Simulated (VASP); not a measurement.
# How precision settings and k-mesh change a VASP run on MnS (Browneite), part 2 of 3

How sensitive are energy and pressure of MnS (Browneite) to the precision settings and k-mesh? The series runs use LDA. The start is a cell from a database of measured crystal structures.

VASP 6.6.1; LDA, spin-polarised from a ferromagnetic start (one magnetic atom a cell); plane waves and PAW (Mn_pv, S).

Still holding for the runs below: The cell holds one magnetic atom, so no antiferromagnetic order fits into it.

So far. Step 4 (Precision settings: PREC = Normal): Against the first of the series the energy moves by +0.52 meV an atom and the pressure by +0.13 GPa, after 15 cycles in 5.2 s. Step 5 (Precision settings: PREC = Single): Against the first of the series the energy moves by -0.16 meV an atom and the pressure by +0.15 GPa, after 15 cycles in 10 s.

## (6) Precision settings: PREC = Accurate

File INCAR:

```
SYSTEM = MnS
PREC = Accurate
ENCUT = 400
EDIFF = 1E-06
NELM = 100
ISMEAR = -1
SIGMA = 0.05
LREAL = .FALSE.
ALGO = Normal
GGA = CA
NBANDS = 19
ISPIN = 2
MAGMOM = 4 0
LMAXMIX = 4
LORBIT = 11
LWAVE = .FALSE.
LCHARG = .FALSE.
KPAR = 2
ISIF = 2
```

File POSCAR:

```
MnS
1.0
    0.0000000000      2.8000000000      2.8000000000
    2.8000000000      0.0000000000      2.8000000000
    2.8000000000      2.8000000000      0.0000000000
Mn S
1 1
Direct
    0.0000000000      0.0000000000      0.0000000000
    0.2500000000      0.2500000000      0.2500000000
```

File KPOINTS:

```
Automatic mesh
0
Gamma
6 6 6
0 0 0
```

The projector-augmented-wave data sets are Mn_pv and S (PBE family, release 64).

Command:

```bash
$ mpirun -np 2 vasp_std
```

What it wrote:

```text
[... set-up lines as in an earlier step ...]
 entering main loop
       N       E                     dE             d eps       ncg     rms          rms(c)
DAV:   1     0.120098919303E+03    0.12010E+03   -0.91242E+03  1296   0.808E+02
DAV:   2    -0.933162894228E+01   -0.12943E+03   -0.12214E+03  1276   0.243E+02
DAV:   3    -0.161584287072E+02   -0.68268E+01   -0.67352E+01  1444   0.614E+01
DAV:   4    -0.162488790848E+02   -0.90450E-01   -0.90401E-01  1379   0.733E+00
[...]
DAV:  13    -0.148720395968E+02    0.19888E-05   -0.85252E-06  1329   0.332E-02    0.557E-02
DAV:  14    -0.148720499955E+02   -0.10399E-04   -0.80112E-06  1323   0.358E-02    0.799E-03
DAV:  15    -0.148720503049E+02   -0.30943E-06   -0.10192E-06   949   0.734E-03
   1 F= -.14872050E+02 E0= -.14866210E+02  d E =-.116803E-01  mag=     4.6872
```

It took 11 s on 2 MPI ranks of Intel Xeon Platinum 8259CL at 2.50GHz (Skylake/Cascade Lake), shared host; peak memory 0.28 GiB.

Parts of OUTCAR (step 6):

```text
  Total       -1.8516917     -1.8516917     -1.8516917     -0.0000000      0.0000000      0.0000000
  in kB      -67.5733079    -67.5733079    -67.5733079     -0.0000000      0.0000000      0.0000000
  external PRESSURE =     -67.5733079 kB  Pullay stress =       0.0000000 kB

 POSITION                                       TOTAL-FORCE (eV/Angst)
 -----------------------------------------------------------------------------------
      0.00000      0.00000      0.00000         0.000000      0.000000      0.000000
      1.40000      1.40000      1.40000        -0.000000     -0.000000     -0.000000
 -----------------------------------------------------------------------------------
    total drift:                                0.000001      0.000001      0.000000

  FREE ENERGIE OF THE ION-ELECTRON SYSTEM (eV)
  ---------------------------------------------------
  free  energy   TOTEN  =       -14.8720503049 eV

  energy  without entropy=      -14.8603699822  energy(sigma->0) =      -14.86621014

[... 3 parts as in an earlier step ...]

[... 1 further part left out ...]
[key lines of the parts left out:]
E-fermi :   3.9674
```

Against the first of the series the energy moves by +0.46 meV an atom and the pressure by +0.12 GPa, after 15 cycles in 11 s.

## (7) Precision settings: LREAL = Auto

Edit INCAR of step 6 so:

```diff
@@ -7,3 +7,3 @@
 SIGMA = 0.05
-LREAL = .FALSE.
+LREAL = Auto
 ALGO = Normal
```

POSCAR is that of step 6.

KPOINTS is that of step 6.

Command:

```bash
$ mpirun -np 2 vasp_std
```

What it wrote:

```text
[banner, memory and clock lines left out]
running    2 mpi-ranks, on    1 nodes
[...]
|                                                                             |
|               ----> ADVICE to this user running VASP <----                  |
|                                                                             |
|     You have a (more or less) 'small supercell' and for smaller cells       |
|     it is recommended to use the reciprocal-space projection scheme!        |
|     The real-space optimization is not efficient for small cells and it     |
|     is also less accurate ...                                               |
|     Therefore, set LREAL=.FALSE. in the INCAR file.                         |
|                                                                             |

 [... a notice as in an earlier step ...]

 LDA part: xc-table for (Slater(with rela. corr.)+CA(PZ))
 , standard interpolation
 POSCAR, INCAR and KPOINTS ok, starting setup
[...]
entering main loop
       N       E                     dE             d eps       ncg     rms          rms(c)
DAV:   1     0.120097437313E+03    0.12010E+03   -0.91242E+03  1296   0.808E+02
DAV:   2    -0.933259468023E+01   -0.12943E+03   -0.12214E+03  1276   0.243E+02
DAV:   3    -0.161591889450E+02   -0.68266E+01   -0.67350E+01  1444   0.614E+01
DAV:   4    -0.162496394664E+02   -0.90451E-01   -0.90401E-01  1379   0.733E+00
[...]
DAV:  13    -0.148728649087E+02    0.20319E-05   -0.85512E-06  1329   0.333E-02    0.558E-02
DAV:  14    -0.148728753286E+02   -0.10420E-04   -0.80213E-06  1323   0.359E-02    0.798E-03
DAV:  15    -0.148728756369E+02   -0.30824E-06   -0.10201E-06   949   0.733E-03
   1 F= -.14872876E+02 E0= -.14867037E+02  d E =-.116775E-01  mag=     4.6873
```

Run time: 18 s. Hardware: 2 MPI ranks; peak memory 0.29 GiB; 35 s of CPU time.

From OUTCAR (step 7):

```text
  Total       -1.8467521     -1.8467521     -1.8467521     -0.0000000     -0.0000000      0.0000000
  in kB      -67.3930455    -67.3930455    -67.3930455     -0.0000000     -0.0000000      0.0000000
  external PRESSURE =     -67.3930455 kB  Pullay stress =       0.0000000 kB

 POSITION                                       TOTAL-FORCE (eV/Angst)
 -----------------------------------------------------------------------------------
      0.00000      0.00000      0.00000        -0.000000     -0.000000     -0.000000
      1.40000      1.40000      1.40000         0.000000      0.000000      0.000000
 -----------------------------------------------------------------------------------
    total drift:                                0.000001      0.000001      0.000000

  FREE ENERGIE OF THE ION-ELECTRON SYSTEM (eV)
  ---------------------------------------------------
  free  energy   TOTEN  =       -14.8728756369 eV

  energy  without entropy=      -14.8611981495  energy(sigma->0) =      -14.86703689

 magnetization (x)
# of ion       s       p       d       tot
------------------------------------------
    1        0.043   0.057   4.041   4.141
    2        0.010   0.067   0.000   0.077
--------------------------------------------------
tot          0.053   0.124   4.041   4.218

[... 2 parts as in an earlier step ...]

[... 1 further part left out ...]
[key lines of the parts left out:]
E-fermi :   3.9675
```

Against PREC = Accurate, on which this run builds, the energy moves by -0.41 meV an atom and the pressure by +0.02 GPa, after 15 cycles in 18 s.

## (8) Precision settings: ADDGRID on

Edit INCAR of step 7 so:

```diff
@@ -7,3 +7,3 @@
 SIGMA = 0.05
-LREAL = Auto
+LREAL = .FALSE.
 ALGO = Normal
@@ -19 +19,2 @@
 ISIF = 2
+ADDGRID = .TRUE.
```

POSCAR is that of step 7.

KPOINTS is that of step 7.

Command:

```bash
$ mpirun -np 2 vasp_std
```

What it wrote:

```text
[... set-up lines as in an earlier step ...]
 entering main loop
       N       E                     dE             d eps       ncg     rms          rms(c)
DAV:   1     0.120098914041E+03    0.12010E+03   -0.91242E+03  1296   0.808E+02
DAV:   2    -0.933163472705E+01   -0.12943E+03   -0.12214E+03  1276   0.243E+02
DAV:   3    -0.161584341419E+02   -0.68268E+01   -0.67352E+01  1444   0.614E+01
DAV:   4    -0.162488845151E+02   -0.90450E-01   -0.90401E-01  1379   0.733E+00
[...]
DAV:  13    -0.148720465455E+02    0.19883E-05   -0.85251E-06  1329   0.332E-02    0.557E-02
DAV:  14    -0.148720569445E+02   -0.10399E-04   -0.80111E-06  1323   0.358E-02    0.801E-03
DAV:  15    -0.148720572540E+02   -0.30945E-06   -0.10192E-06   949   0.734E-03
   1 F= -.14872057E+02 E0= -.14866217E+02  d E =-.116803E-01  mag=     4.6872
```

It took 17 s on 2 MPI ranks; peak memory 0.39 GiB; 34 s of CPU time.

OUTCAR, selected parts (step 8):

```text
  Total       -1.8523016     -1.8523016     -1.8523016      0.0000000     -0.0000000      0.0000000
  in kB      -67.5955647    -67.5955647    -67.5955647      0.0000000     -0.0000000      0.0000000
  external PRESSURE =     -67.5955647 kB  Pullay stress =       0.0000000 kB

 POSITION                                       TOTAL-FORCE (eV/Angst)
 -----------------------------------------------------------------------------------
      0.00000      0.00000      0.00000         0.000000      0.000000      0.000000
      1.40000      1.40000      1.40000        -0.000000     -0.000000     -0.000000
 -----------------------------------------------------------------------------------
    total drift:                                0.000000      0.000000      0.000000

  FREE ENERGIE OF THE ION-ELECTRON SYSTEM (eV)
  ---------------------------------------------------
  free  energy   TOTEN  =       -14.8720572540 eV

  energy  without entropy=      -14.8603769441  energy(sigma->0) =      -14.86621710

[... 3 parts as in an earlier step ...]

[... 1 further part left out ...]
[key lines of the parts left out:]
E-fermi :   3.9674
```

Against PREC = Accurate, on which this run builds, the energy stays within 0.01 meV an atom and the pressure within 0.01 GPa, after 15 cycles in 17 s.

## (9) Precision settings: LASPH on

Edit INCAR of step 8 so:

```diff
@@ -19,2 +19,2 @@
 ISIF = 2
-ADDGRID = .TRUE.
+LASPH = .TRUE.
```

POSCAR is that of step 8.

KPOINTS is that of step 8.

Command:

```bash
$ mpirun -np 2 vasp_std
```

What it wrote:

```text
[... set-up lines as in an earlier step ...]
 entering main loop
       N       E                     dE             d eps       ncg     rms          rms(c)
[... 1 cycle as in an earlier step ...]
DAV:   2    -0.933162894230E+01   -0.12943E+03   -0.12214E+03  1276   0.243E+02
DAV:   3    -0.161584287073E+02   -0.68268E+01   -0.67352E+01  1444   0.614E+01
DAV:   4    -0.162488790845E+02   -0.90450E-01   -0.90401E-01  1379   0.733E+00
DAV:   5    -0.162504125255E+02   -0.15334E-02   -0.15334E-02  1370   0.995E-01    0.104E+01
[...]
DAV:  13    -0.148720215584E+02    0.20034E-05   -0.85360E-06  1329   0.332E-02    0.557E-02
DAV:  14    -0.148720319680E+02   -0.10410E-04   -0.80142E-06  1323   0.358E-02    0.798E-03
DAV:  15    -0.148720322762E+02   -0.30823E-06   -0.10198E-06   949   0.733E-03
   1 F= -.14872032E+02 E0= -.14866192E+02  d E =-.116805E-01  mag=     4.6872
```

Elapsed: 11 s, on 2 MPI ranks; peak memory 0.29 GiB.

From OUTCAR (step 9):

```text
  Total       -1.8516730     -1.8516730     -1.8516730     -0.0000000      0.0000000      0.0000000
  in kB      -67.5726252    -67.5726252    -67.5726252     -0.0000000      0.0000000      0.0000000
  external PRESSURE =     -67.5726252 kB  Pullay stress =       0.0000000 kB

  FREE ENERGIE OF THE ION-ELECTRON SYSTEM (eV)
  ---------------------------------------------------
  free  energy   TOTEN  =       -14.8720322762 eV

  energy  without entropy=      -14.8603517912  energy(sigma->0) =      -14.86619203

[... 4 parts as in an earlier step ...]

[... 1 further part left out ...]
[key lines of the parts left out:]
E-fermi :   3.9674
```

Against PREC = Accurate, on which this run builds, the energy moves by +0.01 meV an atom while the pressure stays within 0.01 GPa, after 15 cycles in 11 s.

## (10) The precision settings series as a table

This step: convergence of LDA results with the precision; plane waves and PAW (VASP 6.6.1).

Derived from the runs above.

Differences are taken from the run with PREC = Normal. Results of the series, by row:

```tsv
setting	status	energy less the reference (meV/atom)	pressure (GPa)	moment (μB)	SCF cycles	wall time (s)
PREC = Low	converged	-0.5174	-6.881	4.688	15	4.8
PREC = Medium	converged	0.04852	-6.8	4.688	15	4.8
PREC = Normal	converged	0	-6.752	4.688	15	5.2
PREC = Single	converged	-0.6812	-6.726	4.688	15	10
PREC = Accurate	converged	-0.05983	-6.757	4.688	15	10.6
LREAL = Auto	converged	-0.4732	-6.739	4.688	15	18
ADDGRID = .TRUE.	converged	-0.06331	-6.76	4.688	15	17.4
LASPH = .TRUE.	converged	-0.05078	-6.757	4.688	15	11.2
```

## (11) K-mesh: 2 2 2

This step: LDA, spin-polarised from a ferromagnetic start (one magnetic atom a cell); plane waves and PAW (Mn_pv, S) (VASP 6.6.1).

The sum over the zone converges with the mesh, fast for insulators and slowly for metals.

Edit INCAR of step 9 so:

```diff
@@ -17,4 +17,3 @@
 LCHARG = .FALSE.
-KPAR = 2
+NCORE = 2
 ISIF = 2
-LASPH = .TRUE.
```

POSCAR is that of step 9.

File KPOINTS:

```
Automatic mesh
0
Gamma
2 2 2
0 0 0
```

Command:

```bash
$ mpirun -np 2 vasp_std
```

What it wrote:

```text
[banner, memory and clock lines left out]
running    2 mpi-ranks, on    1 nodes
 distrk:  each k-point on    2 cores,    1 groups
 distr:  one band on    2 cores,    1 groups

 POSCAR found type information on POSCAR MnS
 POSCAR found :  2 types and       2 ions
 [... a notice as in an earlier step ...]

 LDA part: xc-table for (Slater(with rela. corr.)+CA(PZ))
 , standard interpolation
 POSCAR, INCAR and KPOINTS ok, starting setup
 FFT: planning ... GRIDC
 FFT: planning ... GRID_SOFT
 FFT: planning ... GRID
 WAVECAR not read
 entering main loop
       N       E                     dE             d eps       ncg     rms          rms(c)
DAV:   1     0.139468800764E+03    0.13947E+03   -0.89725E+03   228   0.820E+02
DAV:   2    -0.837488095325E+01   -0.14784E+03   -0.13979E+03   237   0.259E+02
DAV:   3    -0.160727115985E+02   -0.76978E+01   -0.75851E+01   279   0.645E+01
DAV:   4    -0.161715274714E+02   -0.98816E-01   -0.98748E-01   246   0.774E+00
DAV:   5    -0.161731663280E+02   -0.16389E-02   -0.16388E-02   268   0.104E+00    0.111E+01
DAV:   6    -0.153352104750E+02    0.83796E+00   -0.12711E+01   246   0.383E+01    0.134E+01
DAV:   7    -0.145461372968E+02    0.78907E+00   -0.36362E+00   246   0.252E+01    0.595E+00
DAV:   8    -0.145621858086E+02   -0.16049E-01   -0.14880E-01   252   0.339E+00    0.306E+00
DAV:   9    -0.145280283378E+02    0.34157E-01   -0.13394E-01   275   0.375E+00    0.187E+00
DAV:  10    -0.145401283152E+02   -0.12100E-01   -0.30978E-02   234   0.160E+00    0.880E-01
DAV:  11    -0.145396472086E+02    0.48111E-03   -0.43379E-03   277   0.619E-01    0.303E-01
DAV:  12    -0.145398014804E+02   -0.15427E-03   -0.22150E-03   288   0.341E-01    0.129E-01
DAV:  13    -0.145398039746E+02   -0.24942E-05   -0.14091E-04   277   0.791E-02    0.104E-01
DAV:  14    -0.145398110970E+02   -0.71225E-05   -0.28797E-05   239   0.427E-02    0.331E-02
DAV:  15    -0.145398125732E+02   -0.14761E-05   -0.51111E-06   237   0.177E-02    0.193E-02
DAV:  16    -0.145398122165E+02    0.35664E-06   -0.14721E-06   146   0.102E-02
   1 F= -.14539812E+02 E0= -.14539740E+02  d E =-.145241E-03  mag=     4.2498
```

The job ended after 3.4 s (2 MPI ranks; peak memory 0.24 GiB; 5.7 s of CPU time).

OUTCAR, selected parts (step 11):

```text
   k-points           NKPTS =      3   k-points in BZ     NKDIM =      3   number of bands    NBANDS=     19

   NELECT =      19.0000    total number of electrons

 E-fermi :   4.1147

 spin component 1
 k-point     1 :       0.0000    0.0000    0.0000
  band No.  band energies     occupation
    ...
      5      -0.5073      1.00000
      6      -0.5073      1.00000
      7      -0.5073      1.00000
      8       1.2915      1.00000
      9       1.2915      1.00000
     10       4.6109      0.00005
     11       4.6109      0.00005
     12       4.6109      0.00005
     13       5.1817      0.00000
     14      10.0942      0.00000
    ...

 k-point     2 :       0.5000    0.0000    0.0000
  band No.  band energies     occupation
    ...
      8       1.4105      1.00000
      9       1.4105      1.00000
     10       1.6613      1.00000
     11       3.5958      0.99997
     12       3.5958      0.99997
     13       7.1505      0.00000
     14      10.5511      0.00000
     15      10.5511      0.00000
     16      11.0695      0.00000
     17      15.0938      0.00000
    ...

  Total       -2.8778532     -2.8778532     -2.8778532      0.0000000      0.0000000      0.0000000
  in kB     -105.0207524   -105.0207524   -105.0207524      0.0000000      0.0000000      0.0000000
  external PRESSURE =    -105.0207524 kB  Pullay stress =       0.0000000 kB

 POSITION                                       TOTAL-FORCE (eV/Angst)
 -----------------------------------------------------------------------------------
      0.00000      0.00000      0.00000         0.000000      0.000000      0.000000
      1.40000      1.40000      1.40000        -0.000000     -0.000000     -0.000000
 -----------------------------------------------------------------------------------
    total drift:                                0.000001      0.000001      0.000001

  FREE ENERGIE OF THE ION-ELECTRON SYSTEM (eV)
  ---------------------------------------------------
  free  energy   TOTEN  =       -14.5398122165 eV

  energy  without entropy=      -14.5396669754  energy(sigma->0) =      -14.53973960

 magnetization (x)
# of ion       s       p       d       tot
------------------------------------------
    1        0.040   0.044   3.760   3.844
    2       -0.003   0.068   0.000   0.065
--------------------------------------------------
tot          0.037   0.112   3.760   3.909

[... 5 parts as in an earlier step ...]

[... 10 further parts left out ...]
```

This step gave:

```yaml
scf_cycles: 16
irreducible_k_points: 3
free_energy_toten: -14.54 eV
energy_at_zero_smearing: -14.54 eV
fermi_energy: 4.115 eV
pressure: -10.50 GPa
moment_of_the_cell_from_the_last_line_of_the_log: 4.250 μB
```

Spin moment in the PAW sphere by atom:

```tsv
atom	spin moment in the PAW sphere (μB)
Mn1	3.84
S2	0.07
```

The series starts at -7.2699 eV an atom and -10.50 GPa, after 16 cycles in 3.4 s.

## (12) K-mesh: 3 3 3

Edit INCAR of step 11 so:

```diff
@@ -17,3 +17,3 @@
 LCHARG = .FALSE.
-NCORE = 2
+KPAR = 2
 ISIF = 2
```

POSCAR is that of step 11.

File KPOINTS:

```
Automatic mesh
0
Gamma
3 3 3
0 0 0
```

Command:

```bash
$ mpirun -np 2 vasp_std
```

What it wrote:

```text
[... set-up lines as in an earlier step ...]
 entering main loop
       N       E                     dE             d eps       ncg     rms          rms(c)
DAV:   1     0.128714367545E+03    0.12871E+03   -0.89986E+03   312   0.818E+02
DAV:   2    -0.920267113192E+01   -0.13792E+03   -0.13001E+03   318   0.249E+02
DAV:   3    -0.161002753693E+02   -0.68976E+01   -0.68063E+01   345   0.623E+01
DAV:   4    -0.161902035698E+02   -0.89928E-01   -0.89861E-01   334   0.743E+00
[...]
DAV:  14    -0.148038276559E+02   -0.19732E-04   -0.33116E-05   353   0.699E-02    0.371E-02
DAV:  15    -0.148038374052E+02   -0.97493E-05   -0.13895E-05   357   0.265E-02    0.129E-02
DAV:  16    -0.148038382956E+02   -0.89046E-06   -0.29407E-06   334   0.128E-02
   1 F= -.14803838E+02 E0= -.14794004E+02  d E =-.196689E-01  mag=     4.7335
```

Run time: 4.4 s. Hardware: 2 MPI ranks; peak memory 0.27 GiB; 7.9 s of CPU time.

From OUTCAR (step 12):

```text
  Total       -1.6596446     -1.6596446     -1.6596446     -0.0000000     -0.0000000     -0.0000000
  in kB      -60.5649816    -60.5649816    -60.5649816     -0.0000000     -0.0000000     -0.0000000
  external PRESSURE =     -60.5649816 kB  Pullay stress =       0.0000000 kB

 POSITION                                       TOTAL-FORCE (eV/Angst)
 -----------------------------------------------------------------------------------
      0.00000      0.00000      0.00000         0.000000      0.000000      0.000000
      1.40000      1.40000      1.40000        -0.000000     -0.000000      0.000000
 -----------------------------------------------------------------------------------
    total drift:                                0.000000      0.000000      0.000000

  FREE ENERGIE OF THE ION-ELECTRON SYSTEM (eV)
  ---------------------------------------------------
  free  energy   TOTEN  =       -14.8038382956 eV

  energy  without entropy=      -14.7841694125  energy(sigma->0) =      -14.79400385

 magnetization (x)
# of ion       s       p       d       tot
------------------------------------------
    1        0.038   0.061   4.051   4.150
    2        0.006   0.094   0.000   0.100
--------------------------------------------------
tot          0.043   0.155   4.051   4.250

[... 1 part as in an earlier step ...]

[... 2 further parts left out ...]
[key lines of the parts left out:]
E-fermi :   4.0005
```

Against the run before the energy moves by -127.13 meV an atom and the pressure by +4.45 GPa, after 16 cycles in 4.4 s.

[end of part 2 of 3]

[Lines on the potential files, build, host, timing and source positions are cut from VASP's logs without a mark.]

[Logs are printed without paths, hosts, clocks, repeated set-up lines and the standing remarks that a program may print on its own settings, such as how far it seeks lower states.]

[Hosts, paths, dates, database ids (printed as entryN), source tags and the programs' standing remarks are cut or masked in the printed files.]

[A measured line is paired with the nearest computed mode of its activity, which favours agreement.]

[In band tables of VASP the shares of atoms and orbitals are scaled to a sum of 1 inside the atoms' spheres.]
